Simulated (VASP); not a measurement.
VASP runs on Ni3Si (L1_2) share one base input (PBE GGA, plane waves, VASP's PBE PAW potentials (set 64)) and change the settings named in each case.

### POSCAR
```
Ni3Si
1
    3.5050560000     0.0000000000     0.0000000000
    0.0000000000     3.5949610000     0.0000000000
    0.0000000000     0.0000000000     3.6058960000
Si Ni
1 3
Direct
  0.0000000000   0.0000000000   0.0000000000
  0.0000000000   0.5000000000   0.5000000000
  0.5000000000   0.0000000000   0.5000000000
  0.5235490000   0.5000000000   0.0000000000
```

### INCAR
```
SYSTEM = Ni3Si
PREC = Accurate
ENCUT = 400
EDIFF = 1E-6
NELM = 100
ALGO = Normal
LREAL = .FALSE.
LASPH = .TRUE.
ISMEAR = 1
SIGMA = 0.1
GGA = PE
LMAXMIX = 4
LWAVE = .FALSE.
LCHARG = .FALSE.
ISIF = 2
```

KPOINTS:
```
Automatic mesh
0
Gamma
8 8 8
0 0 0
```

POTCAR, in this order: Si Ni (PBE.64 set). Program: vasp_std.

| change | E(σ→0) (eV/atom) | pressure (GPa) | largest force (eV/Å) | −TS (eV) |
|---|---|---|---|---|
| base run | -5.8936 | -9.81 | 0.581 | 0.0012 |
| ISMEAR = 2, SIGMA = 0.2 | -5.8935 | -9.87 | 0.583 | 0.0006 |
| ISMEAR = 0, SIGMA = 0.02 | -5.8938 | -9.82 | 0.581 | -0.0003 |
| ISMEAR = 0, SIGMA = 0.01 | -5.8938 | -9.81 | 0.581 | -0.0001 |
| ISMEAR = 0, SIGMA = 0.5 | -5.8886 | -8.98 | 0.557 | -0.3305 |
| ISMEAR = 0, SIGMA = 0.2 | -5.8938 | -9.76 | 0.577 | -0.0422 |
| ISMEAR = -5, SIGMA removed | -5.8937 | -9.84 | 0.578 | 0.0000 |
| ISMEAR = -4, SIGMA removed | -5.8924 | -9.80 | 0.576 | 0.0000 |

Left out are runs that ran out of time, are held back, or changed the cell or the kind of run, fixed moments of cells without a moment, rows past the twelfth, gaps on odd meshes, pressures of charged cells and columns that move by less than the noise.

The compound is Ni3Si in the L1_2 structure. The cell was not relaxed at this level, it is distorted from the ideal structure. The run is not spin-polarised, so no magnetic state was tried.
